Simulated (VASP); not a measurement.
Input:

```
CELL_PARAMETERS angstrom
      4.64511     0.00000     0.00000
      0.00000     4.64511     0.00000
      0.00000     0.00000     2.96923
ATOMIC_POSITIONS crystal
  Ti 0.00000 0.00000 0.00000
  Ti 0.50000 0.50000 0.50000
  O  0.30495 0.30495 0.00000
  O  0.80495 0.19505 0.50000
  O  0.19505 0.80495 0.50000
  O  0.69505 0.69505 0.00000
```

The numbers are results of PBE GGA with spin-orbit coupling, VASP's PBE PAW potentials (set 64) (plane waves; VASP 6.6.1), not measurements. Settings: 520 eV cut-off, 5×5×7 Γ-centred mesh, Gaussian smearing of 0.050 eV, potentials Ti_sv O.

**Question.** The job: TiO2 (rutile), 6 atoms, PBE+SOC, static run followed by bands along nine high-symmetry lines (5 k-points each), 520 eV, 5×5×7 Γ-centred mesh. Roughly how much core time does it take on a busy server core?

**Answer.** About 4 core-minutes (one run on a shared machine, a rough figure). It had 24 irreducible k-points on the mesh besides those on the lines, 56 bands, up to 3484 plane waves and 16 electronic steps.

The compound is TiO2 in the rutile structure. It was relaxed first.
